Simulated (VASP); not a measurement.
Computed with PBE GGA with D3 dispersion (Becke-Johnson damping), VASP's PBE PAW potentials (set 64) (plane waves; VASP).

A VASP calculation is set up with these files.

**INCAR**
```
# general
SYSTEM  = Os
PREC    = Accurate
ENCUT   = 520
LREAL   = .FALSE.
LASPH   = .TRUE.
ICHARG  = 11

# electronic loop
EDIFF   = 1E-7
NELM    = 100
ALGO    = Normal
LMAXMIX = 6

# smearing
ISMEAR  = 0
SIGMA   = 0.05

# functional
GGA     = PE
IVDW    = 12

# output
LWAVE   = .FALSE.
LCHARG  = .FALSE.
LORBIT  = 11
```

**POSCAR**
```
Os
1
    1.3689231460    -2.3710440852    -0.0000000000
    1.3689231460     2.3710440852    -0.0000000000
    0.0000000000     0.0000000000     4.3179841392
Os
2
Direct
  0.3333330000   0.6666670000   0.2500000000
  0.6666670000   0.3333330000   0.7500000000
```

File KPOINTS:
```
k-points along high-symmetry lines
10
Line-mode
Reciprocal
  0.000000   0.000000   0.000000 ! GAMMA
  0.000000   0.500000   0.000000 ! M

  0.000000   0.500000   0.000000 ! M
 -0.333333   0.666667   0.000000 ! K

 -0.333333   0.666667   0.000000 ! K
  0.000000   0.000000   0.000000 ! GAMMA

  0.000000   0.000000   0.000000 ! GAMMA
  0.000000   0.000000   0.500000 ! A

  0.000000   0.000000   0.500000 ! A
  0.000000   0.500000   0.500000 ! L

  0.000000   0.500000   0.500000 ! L
 -0.333333   0.666667   0.500000 ! H

 -0.333333   0.666667   0.500000 ! H
  0.000000   0.000000   0.500000 ! A

  0.000000   0.500000   0.500000 ! L
  0.000000   0.500000   0.000000 ! M

 -0.333333   0.666667   0.500000 ! H
 -0.333333   0.666667   0.000000 ! K
```

POTCAR, in this order: Os (PBE.64 set). Program: vasp_std. Read from the step before: CHGCAR.

The resulting files:

OSZICAR:
```
       N       E                     dE             d eps       ncg     rms          rms(c)
DAV:   1     0.111231313176E+03    0.11123E+03   -0.77702E+03  2160   0.128E+03
DAV:   2    -0.146651255085E+02   -0.12590E+03   -0.11334E+03  2276   0.404E+02
DAV:   3    -0.224378203632E+02   -0.77727E+01   -0.70802E+01  2684   0.802E+01
DAV:   4    -0.226474042676E+02   -0.20958E+00   -0.20365E+00  2308   0.134E+01
DAV:   5    -0.226497549556E+02   -0.23507E-02   -0.23494E-02  2476   0.121E+00
DAV:   6    -0.226498185357E+02   -0.63580E-04   -0.63581E-04  2488   0.167E-01
DAV:   7    -0.226498205847E+02   -0.20490E-05   -0.20484E-05  2576   0.239E-02
DAV:   8    -0.226498206758E+02   -0.91076E-07   -0.90602E-07  2128   0.422E-03
   1 F= -.23956159E+02 E0= -.23955621E+02  d E =-.107579E-02
```

### OUTCAR
```
 val. band max:        9.4859280927   @ k =   0.0000   0.0000   0.0000

 cond. band min:       9.5278004486   @ k =   0.0000   0.2778   0.0000



 k-point     1 :       0.0000    0.0000    0.0000
  band No.  band energies     occupation
      1      -1.4870      2.00000
      2       1.6634      2.00000
      3       6.3845      2.00000
      4       6.3845      2.00000
      5       6.6625      2.00000
      6       7.2280      2.00000
      7       7.2280      2.00000
      8       7.8618      2.00000
      9       7.8618      2.00000
     10       9.4859      1.64873
     11      11.1177      0.00000
     12      11.1177      0.00000

 k-point     2 :       0.0000    0.0556    0.0000
  band No.  band energies     occupation
      1      -1.3620      2.00000
      2       1.7748      2.00000
      3       6.1023      2.00000
      4       6.4944      2.00000
      5       6.9102      2.00000
      6       7.1526      2.00000
      7       7.3306      2.00000
      8       7.7131      2.00000
      9       7.7718      2.00000
     10       8.8753      2.00000
     11      11.1809      0.00000
     12      11.9109      0.00000

 k-point     3 :       0.0000    0.1111    0.0000
  band No.  band energies     occupation
      1      -0.9971      2.00000
      2       2.0867      2.00000
      3       5.6802      2.00000
      4       6.8198      2.00000
      5       6.9216      2.00000
      6       7.1169      2.00000
      7       7.3037      2.00000
      8       7.5331      2.00000
      9       7.6333      2.00000
     10       8.2266      2.00000
     11      11.3417      0.00000
     12      13.2651      0.00000

 k-point     4 :       0.0000    0.1667    0.0000
  band No.  band energies     occupation
      1      -0.4253      2.00000
      2       2.5169      2.00000
      3       5.2782      2.00000
      4       6.1951      2.00000
      5       6.6552      2.00000
      6       7.2111      2.00000
      7       7.3475      2.00000
...
```

The density is held fixed in this step, so its total energy and stress have no physical meaning. Os is a metal: the "val. band max" and "cond. band min" in the log are only the sampled levels next to the Fermi level, not the edges of a gap. That Fermi level, and the occupations with it, come from the points on the path alone; the true ones need a uniform k-mesh. Unless said otherwise, spin-orbit coupling is left out, though it shifts the bands of the heavy elements here.

The compound is Os in the hcp structure. It was relaxed first.
